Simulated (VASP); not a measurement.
An input for VASP 6.6.1 (Au12C):

Contents of INCAR:

```
SYSTEM = Au12C
ALGO = Normal ; EDIFF = 1E-6
EDIFFG = -0.02 ; ENCUT = 400
IBRION = 2 ; ISIF = 2
ISMEAR = 1 ; KPAR = 4
LASPH = .TRUE. ; LCHARG = .FALSE.
LREAL = .FALSE. ; LWAVE = .FALSE.
NELM = 100 ; NSW = 100
POTIM = 0.5 ; PREC = Normal
SIGMA = 0.1
```

File KPOINTS:

```
k-points
0
Gamma
  3 3 1
```

File POSCAR:

```
Au12C
1.0
    5.7558491989      0.0000000000      0.0000000000
    0.0000000000      5.7558491989      0.0000000000
    0.0000000000      0.0000000000     19.2400000000
Au C
12 1
Selective dynamics
Direct
    0.0000000000      0.0000000000      0.3118503119  F F F
    0.5000000000      0.0000000000      0.3118503119  F F F
    0.0000000000      0.5000000000      0.3118503119  F F F
    0.5000000000      0.5000000000      0.3118503119  F F F
    0.2500000000      0.2500000000      0.4176195426  T T T
    0.7500000000      0.2500000000      0.4176195426  T T T
    0.2500000000      0.7500000000      0.4176195426  T T T
    0.7500000000      0.7500000000      0.4176195426  T T T
    0.0000000000      0.0000000000      0.5233887734  T T T
    0.5000000000      0.0000000000      0.5233887734  T T T
    0.0000000000      0.5000000000      0.5233887734  T T T
    0.5000000000      0.5000000000      0.5233887734  T T T
    0.2500000000      0.2500000000      0.5542767820  T T T
```

Potentials or basis: VASP PAW PBE potentials, release 64 (Au, C).

Run with:

```console
$ cat potpaw_PBE.64/Au/POTCAR potpaw_PBE.64/C/POTCAR > POTCAR
$ mpirun -np 6 vasp_std > vasp.out
```

Question: How does this run end?

Answer: The run stopped without a result. It printed:

OUTCAR:

```text
M_divide: can not subdivide            6 nodes by           4
 M_divide: can not subdivide            6 nodes by           4
 M_divide: can not subdivide            6 nodes by           4
 M_divide: can not subdivide            6 nodes by           4
 M_divide: can not subdivide            6 nodes by           4
 M_divide: can not subdivide            6 nodes by           4
```

The PBE path search behind this (13 atoms in its input) lasted 0.9 s of wall time on 6 MPI ranks of Intel Xeon Platinum 8488C (Sapphire Rapids). The host was shared with other jobs, which can slow a run.
